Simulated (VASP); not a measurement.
# ScZn3B2 (P1) in VASP: single point with r2SCAN

Aim: the single point of ScZn3B2 with r2SCAN.

Everything below comes from runs of VASP 6.6.1. Logs are shortened: lines on timing, memory, paths and dates and some standing lists are left out, and cuts for length are marked.

### 1 Starting point

The typed cell holds 6 atoms: a = 5.356 Å, b = 5.393 Å, c = 2.995 Å, α = 90.53°, β = 90.15°, γ = 118.83°.

The cell was built by a generator and needn't be a form met in nature.

### 2 Single point, r2SCAN

The input, POSCAR:

```
ScZn3B2
1.0
    5.3553766900      0.0439797600     -0.0067327300
   -2.6396013300      4.7027225100     -0.0245746000
   -0.0037851200     -0.0181375200      2.9950247800
Sc Zn B
1 3 2
Direct
    0.9861370000      0.9748420000      0.9917480000
    0.4918780000      0.9820200000      0.4831480000
    0.5026970000      0.4966070000      0.4927990000
    0.0145470000      0.4943480000      0.4778790000
    0.3348930000      0.6579940000      0.0188620000
    0.6815130000      0.3454120000      0.0117930000
```

The input, INCAR.step1:

```
SYSTEM = ScZn3B2
PREC = Accurate ; ENCUT = 520
ISMEAR = -1 ; SIGMA = 0.0991
LREAL = .FALSE. ; LASPH = .TRUE.
NELM = 100 ; NBANDS = 36
GGA = PE ; ALGO = Normal
EDIFF = 1E-4 ; LWAVE = .TRUE.
LCHARG = .FALSE.
```

The input, INCAR.step2:

```
SYSTEM = ScZn3B2
PREC = Accurate ; ENCUT = 520
EDIFF = 1E-7 ; ISMEAR = -1
SIGMA = 0.0991 ; LREAL = .FALSE.
LASPH = .TRUE. ; NELM = 100
ALGO = Normal ; ISIF = 2
LWAVE = .FALSE. ; LCHARG = .TRUE.
METAGGA = R2SCAN ; LMIXTAU = .TRUE.
LELF = .TRUE. ; LVHAR = .TRUE.
NBANDS = 36 ; ISTART = 1
```

The input, KPOINTS:

```
Automatic mesh
0
Gamma
  4 4 6
  0 0.5 0.5
```

Potentials or basis: VASP PAW PBE potentials, release 64 (Sc_sv, Zn, B).

Command:

```
$ cat potpaw_PBE.64/Sc_sv/POTCAR potpaw_PBE.64/Zn/POTCAR potpaw_PBE.64/B/POTCAR > POTCAR
$ cp INCAR.step1 INCAR
$ mpirun -np 1 vasp_std > vasp.out
$ cp INCAR.step2 INCAR
$ mpirun -np 1 vasp_std > vasp.out
```

OUTCAR:

```text
SYSTEM = ScZn3B2
   PREC = Accurate
   ENCUT = 520
   EDIFF = 1E-7
   ISMEAR = -1
   LREAL = .FALSE.
   LASPH = .TRUE.
   NELM = 100
   ISIF = 2
   METAGGA = R2SCAN
   ISTART = 1

 ion  position               nearest neighbor table
   1  0.986  0.975  0.992-   3 3.01   3 3.04   2 3.05   4 3.05   2 3.06   2 3.07   4 3.07   4 3.08
                             2 3.10   4 3.15   3 3.20   3 3.22
   2  0.492  0.982  0.483-   5 2.06   5 2.23   6 2.24   6 2.32   4 2.64   3 2.65   3 2.75   4 2.83
                             1 3.05   1 3.06   1 3.07   1 3.10
   3  0.503  0.497  0.493-   5 2.09   6 2.10   6 2.18   5 2.19   4 2.61   2 2.65   2 2.75   4 2.75
                             1 3.01   1 3.04   1 3.20   1 3.22
   4  0.015  0.494  0.478-   5 2.05   6 2.09   5 2.20   6 2.25   3 2.61   2 2.64   3 2.75   2 2.83
                             1 3.05   1 3.07   1 3.08   1 3.15
   5  0.335  0.658  0.019-   4 2.05   2 2.06   3 2.09   3 2.19   4 2.20   2 2.23
   6  0.682  0.345  0.012-   4 2.09   3 2.10   3 2.18   2 2.24   4 2.25   2 2.32

  LATTYP: Found a triclinic cell.
 ALAT       =     5.4687839960
 B/A-ratio  =     0.9792965876
 C/A-ratio  =     0.5476687492
 COS(alpha) =     0.0025705879
 COS(beta)  =     0.0116083929
 COS(gamma) =     0.5037135900

  Lattice vectors:

 A1 = (   2.7157753600,   4.7467022700,  -0.0313073300)
 A2 = (   5.3553766900,   0.0439797600,  -0.0067327300)
 A3 = (   0.0037851200,   0.0181375200,  -2.9950247800)

Analysis of symmetry for initial positions (statically):
=====================================================================
 Subroutine PRICEL returns:
 Original cell was already a primitive cell.

 Routine SETGRP: Setting up the symmetry group for a
 triclinic supercell.

 Subroutine GETGRP returns: Found  1 space group operations
 (whereof  1 operations were pure point group operations)
 out of a pool of  2 trial point group operations.

The static configuration has the point symmetry C_1 .

Analysis of symmetry for dynamics (positions and initial velocities):
=====================================================================
 Subroutine PRICEL returns:
 Original cell was already a primitive cell.

 Routine SETGRP: Setting up the symmetry group for a
 triclinic supercell.

 Subroutine GETGRP returns: Found  1 space group operations
 (whereof  1 operations were pure point group operations)
 out of a pool of  2 trial point group operations.

The dynamic configuration has the point symmetry C_1 .

 Subroutine INISYM returns: Found  1 space group operations
 (whereof  1 operations are pure point group operations),
 and found     1 'primitive' translations

----------------------------------------------------------------------------------------

                                     Primitive cell

  volume of cell :      75.7741

  direct lattice vectors                    reciprocal lattice vectors
     5.355376690  0.043979760 -0.006732730     0.185872505  0.104333311  0.000866736
    -2.639601330  4.702722510 -0.024574600    -0.001736719  0.211674663  0.001279682
    -0.003785120 -0.018137520  2.995024780     0.000403586  0.001971359  0.333899502

  length of vectors
     5.355561506  5.392930381  2.995082091     0.213154355  0.211685655  0.333905566

  position of ions in fractional coordinates (direct lattice)
     0.986137000  0.974842000  0.991748000
     0.491878000  0.982020000  0.483148000
     0.502697000  0.496607000  0.492799000
     0.014547000  0.494348000  0.477879000
     0.334893000  0.657994000  0.018862000
     0.681513000  0.345412000  0.011793000

  ion indices of the primitive-cell ions
   primitive index   ion index
                 1           1
                 2           2
                 3           3
                 4           4
                 5           5
                 6           6

----------------------------------------------------------------------------------------

 KPOINTS: Automatic mesh

Automatic generation of k-mesh.
 Grid dimensions read from file:
 generate k-points for:    4    4    6

 Generating k-lattice:

  Cartesian coordinates                     Fractional coordinates (reciprocal lattice)
     0.046468126  0.026083328  0.000216684     0.250000000  0.000000000  0.000000000
    -0.000434180  0.052918666  0.000319921    -0.000000000  0.250000000  0.000000000
     0.000067264  0.000328560  0.055649917     0.000000000 -0.000000000  0.166666667

  Length of vectors
     0.053288589  0.052921414  0.055650928

  Shift w.r.t. Gamma in fractional coordinates (k-lattice)
     0.000000000  0.500000000  0.500000000

 Subroutine IBZKPT returns following result:
 ===========================================

 Found     48 irreducible k-points:

 Following reciprocal coordinates:
            Coordinates               Weight
 -0.000000  0.125000  0.083333      2.000000
  0.250000  0.125000  0.083333      2.000000
  0.500000  0.125000  0.083333      2.000000
 -0.250000  0.125000  0.083333      2.000000
  0.000000  0.375000  0.083333      2.000000
  0.250000  0.375000  0.083333      2.000000
[... 16 lines left out ...]
  0.500000  0.375000  0.250000      2.000000
 -0.250000  0.375000  0.250000      2.000000
 [... further k-points ...]
   k-points           NKPTS =     48   k-points in BZ     NKDIM =     48   number of bands    NBANDS=     36
   number of dos      NEDOS =    301   number of ions     NIONS =      6
   total plane-waves  NPLWV =  38400
   dimension x,y,z NGX =    40 NGY =   40 NGZ =   24
   dimension x,y,z NGXF=    80 NGYF=   80 NGZF=   48
   ions per type =               1   3   2
   NGX,Y,Z   is equivalent  to a cutoff of  12.42, 12.33, 13.32 a.u.
   NGXF,Y,Z  is equivalent  to a cutoff of  24.83, 24.66, 26.64 a.u.
 SYSTEM =  ScZn3B2
   PREC   = accura    normal or accurate (medium, high low for compatibility)
   ISTART =      1    job   : 0-new  1-cont  2-samecut
   ICHARG =      0    charge: 1-file 2-atom 10-const
   ISPIN  =      1    spin polarized calculation?
   LNONCOLLINEAR =      F non collinear calculations
   LSORBIT =      F    spin-orbit coupling
   LASPH  =      T    aspherical Exc in radial PAW
   ENCUT  =  520.0 eV  38.22 Ry    6.18 a.u.   9.96 10.03  5.57*2*pi/ulx,y,z
   NELM   =    100;   NELMIN=  2; NELMDL=  0     # of ELM steps
   EDIFF  = 0.1E-06   stopping-criterion for ELM
   LREAL  =      F    real-space projection
   EDIFFG = 0.1E-05   stopping-criterion for IOM
   NSW    =      0    number of steps for IOM
   IBRION =     -1    ionic relax: 0-MD 1-quasi-New 2-CG
   NFREE  =      0    steps in history (QN), initial steepest desc. (CG)
   ISIF   =      2    stress and relaxation
   ISYM   =      2    0-nonsym 1-usesym 2-fastsym
   POTIM  = 0.5000    time-step for ionic-motion
   TEBEG  =    0.0;   TEEND  =   0.0 temperature during run
   PSTRESS=    0.0 pullay stress
   NELECT =      53.0000    total number of electrons
   NUPDOWN=      -1.0000    fix difference up-down
   EMIN   =  10.00;   EMAX   =-10.00  energy-range for DOS
   EFERMI =   0.00;   METHOD = LEGACY
   ISMEAR =    -1;   SIGMA  =   0.10  broadening in eV -4-tet -1-fermi 0-gaus
   EFERMI_NEDOS =   21; number of points for ismear=-14 and -15
   IALGO  =     38    algorithm
   IMIX   =      4    mixing-type and parameters
     AMIX     =   0.40;   BMIX     =  1.00
     AMIX_MAG =   1.60;   BMIX_MAG =  1.00
  volume/ion in A,a.u.               =      12.63        85.22
  Fermi-wavevector in a.u.,A,eV,Ry     =   1.453204  2.746157 28.732797  2.111801
  Thomas-Fermi vector in A             =   2.570497
   LORBIT       =      0    0 simple, 1 ext, 2 COOP (PROOUT), +10 PAW based schemes
   METAGGA = R2SCAN    functional components
   LHFCALC =     F    Hartree Fock is set to
   AEXX    =    0.0000 exact exchange contribution
   IVDW    =     0    specifies the selected vdW correction
   LEPSILON=     F    determine dielectric tensor
   LRPA    =     F    only Hartree local field effects (RPA)
 non-spin polarized calculation
  energy-cutoff  :      520.00
  volume of cell :       75.77
 maximum number of plane-waves:      2059
   NGX = 19   NGY = 21   NGZ = 11

 number of electron      52.9999996 magnetization

 Free energy of the ion-electron system (eV)
  ---------------------------------------------------
  ext. energy  EPLUGINS =         0.00000000
  ---------------------------------------------------
  free energy    TOTEN  =       -50.31345235 eV

  energy without entropy =      -50.22553223  energy(sigma->0) =      -50.26949229

 E-fermi :   4.9734     XC(G=0): -12.6801

 val. band max:        4.9346103882   @ k =  -0.0000   0.1250   0.0833
 cond. band min:       4.9959678885   @ k =  -0.2500   0.1250   0.2500
 fundamental gap:      0.0613575003
 Fermi energy:         4.9734423674

 k-point     1 :      -0.0000    0.1250    0.0833
  band No.  band energies     occupation
      1     -47.0721      2.00000
      2     -24.8258      2.00000
      3     -24.8014      2.00000
      4     -24.4098      2.00000
      5      -8.1169      2.00000
      6      -4.8151      2.00000
[... 28 lines left out ...]
     35       9.9347      0.00000
     36      13.7188      0.00000

 k-point     2 :       0.2500    0.1250    0.0833
  band No.  band energies     occupation
      1     -47.0721      2.00000
      2     -24.8271      2.00000
      3     -24.8023      2.00000
      4     -24.4098      2.00000
      5      -7.6448      2.00000
      6      -5.7090      2.00000
[... 28 lines left out ...]
     35       9.8628      0.00000
     36      13.3980      0.00000

 k-point     3 :       0.5000    0.1250    0.0833
  band No.  band energies     occupation
      1     -47.0721      2.00000
      2     -24.8273      2.00000
      3     -24.8033      2.00000
      4     -24.4097      2.00000
      5      -7.2389      2.00000
      6      -6.2795      2.00000
[... 28 lines left out ...]
     35      10.5311      0.00000
     36      13.1887      0.00000

 k-point     4 :      -0.2500    0.1250    0.0833
  band No.  band energies     occupation
      1     -47.0721      2.00000
      2     -24.8259      2.00000
      3     -24.8023      2.00000
      4     -24.4097      2.00000
      5      -7.9313      2.00000
      6      -5.2232      2.00000
[... 28 lines left out ...]
     35       9.9334      0.00000
     36      13.4978      0.00000

 k-point     5 :       0.0000    0.3750    0.0833
  band No.  band energies     occupation
      1     -47.0721      2.00000
      2     -24.8276      2.00000
      3     -24.8022      2.00000
      4     -24.4097      2.00000
      5      -7.5769      2.00000
      6      -5.7767      2.00000
[... 655 lines left out ...]
 k-point    22 :       0.2500    0.3750    0.2500
  band No.  band energies     occupation
      1     -47.0469      2.00000
      2     -24.8019      2.00000
      3     -24.7774      2.00000
      4     -24.6254      2.00000
      5      -6.4366      2.00000
      6      -5.7627      2.00000
[... 28 lines left out ...]
     35      11.1340      0.00000
     36      11.7631      0.00000

 k-point    23 :       0.5000    0.3750    0.2500
  band No.  band energies     occupation
      1     -47.0469      2.00000
      2     -24.8012      2.00000
      3     -24.7781      2.00000
      4     -24.6255      2.00000
      5      -6.4929      2.00000
      6      -5.7288      2.00000
[... 28 lines left out ...]
     35      10.4823      0.00000
     36      11.8625      0.00000

 k-point    24 :      -0.2500    0.3750    0.2500
  band No.  band energies     occupation
      1     -47.0469      2.00000
      2     -24.8011      2.00000
      3     -24.7775      2.00000
      4     -24.6256      2.00000
      5      -6.8306      2.00000
      6      -5.4559      2.00000
[... 28 lines left out ...]
     35      10.6375      0.00000
     36      10.9794      0.00000

 [... further k-points ...]

------------------------ aborting loop because EDIFF is reached ----------------------------------------

  FORCE on cell =-STRESS in cart. coord.  units (eV):
  Direction    XX          YY          ZZ          XY          YZ          ZX
  --------------------------------------------------------------------------------------
  -------------------------------------------------------------------------------------
  Total        1.4226927     -0.5545151      7.3260956     -0.0606882      0.4587152     -0.0866875
  in kB       30.0815924    -11.7247373    154.9038758     -1.2831994      9.6991312     -1.8329306
  external PRESSURE =      57.7535770 kB  Pullay stress =       0.0000000 kB

 VOLUME and BASIS-vectors are now :
 -----------------------------------------------------------------------------
  energy-cutoff  :      520.00
  volume of cell :       75.77
      direct lattice vectors                 reciprocal lattice vectors
     5.355376690  0.043979760 -0.006732730     0.185872505  0.104333311  0.000866736
    -2.639601330  4.702722510 -0.024574600    -0.001736719  0.211674663  0.001279682
    -0.003785120 -0.018137520  2.995024780     0.000403586  0.001971359  0.333899502

 POSITION                                       TOTAL-FORCE (eV/Angst)
 -----------------------------------------------------------------------------------
      2.70419      4.60979      2.93971         0.048660      0.157662      0.094460
      0.04022      4.63104      1.41960        -0.001913      1.137488      0.576286
      1.37942      2.34858      1.46036         0.200740     -0.384011      0.540437
     -1.22879      2.31675      1.41901        -0.501231     -0.451850      0.856774
      0.05656      3.10875      0.03807         0.132321      0.211583     -1.261867
      2.73796      1.65414      0.02224         0.121423     -0.670871     -0.806090
 -----------------------------------------------------------------------------------
    total drift:                               -0.037376      0.015308     -0.002730

  FREE ENERGIE OF THE ION-ELECTRON SYSTEM (eV)
  ---------------------------------------------------
  free  energy   TOTEN  =       -50.3134523512 eV

  energy  without entropy=      -50.2255322322  energy(sigma->0) =      -50.26949229
```

It took 6 min on 1 thread of AMD EPYC 9R45 (Zen 5), shared host; peak memory 0.25 GiB.

Results:

```
Free energy            : -50.3135 eV
Pressure               : 5.8 GPa
Largest force          : 1.286 eV/Å
Band gap on the k mesh : none (metal or under the smearing width)
```

Forces in eV/Å, atoms in the order of the input:
```
Sc   0.049  0.158  0.094
Zn  -0.002  1.137  0.576
Zn   0.201 -0.384  0.540
Zn  -0.501 -0.452  0.857
B    0.132  0.212 -1.262
B    0.121 -0.671 -0.806
```

Caveat: the PAW data sets were made with another functional, which shifts forces and pressure a little.
